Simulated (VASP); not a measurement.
A convergence study with VASP on TiC (space group no. 225 when undisturbed): a few settings are varied, all else stays as given below, so the limit is that of these other settings. One atom is moved off its site, so that forces are finite. TiC is metallic, and with Blöchl corrections the tetrahedron method isn't variational for partial occupations, so the forces here carry an error of that method besides that of the mesh.

```
CELL_PARAMETERS angstrom
      0.00000     2.15850     2.15850
      2.15850     0.00000     2.15850
      2.15850     2.15850     0.00000
ATOMIC_POSITIONS crystal
  Ti 0.01158 0.01158 0.98842
  C  0.50000 0.50000 0.50000
```

Level of theory: PBE GGA, VASP's PBE PAW potentials (set 64) (plane waves; VASP). The last row used: 400 eV cut-off, 16×16×16 Γ-centred mesh, tetrahedra with Blöchl corrections, potentials Ti_sv C.

| setting | E (eV/atom) | pressure (GPa) | largest force (eV/Å) | irreducible k-points |
|---|---|---|---|---|
| 6×6×6 mesh | -9.3351 | 1.72 | 0.263 | 30 |
| 7×7×7 mesh | -9.3401 | 1.61 | 0.337 | 40 |
| 8×8×8 mesh | (withheld) | (withheld) | (withheld) | 59 |
| 10×10×10 mesh | -9.3449 | 1.56 | 0.420 | 102 |
| 13×13×13 mesh | -9.3459 | 1.54 | 0.452 | 196 |
| 16×16×16 mesh | (withheld) | (withheld) | (withheld) | 349 |

Fill in the missing entries.

- 16×16×16 mesh, E (eV/atom): -9.3457
- 16×16×16 mesh, pressure (GPa): 1.55
- 16×16×16 mesh, largest force (eV/Å): 0.463
- 8×8×8 mesh, E (eV/atom): -9.3423
- 8×8×8 mesh, pressure (GPa): 1.59
- 8×8×8 mesh, largest force (eV/Å): 0.378

Left out are rungs that failed or repeat a setting and relaxations that didn't move; long series are thinned to 24 rows.

The structure is a typed TiC crystal (space group no. 225). The cell was not relaxed at this level. Its shape is the ideal one, and only the Ti atom is displaced.
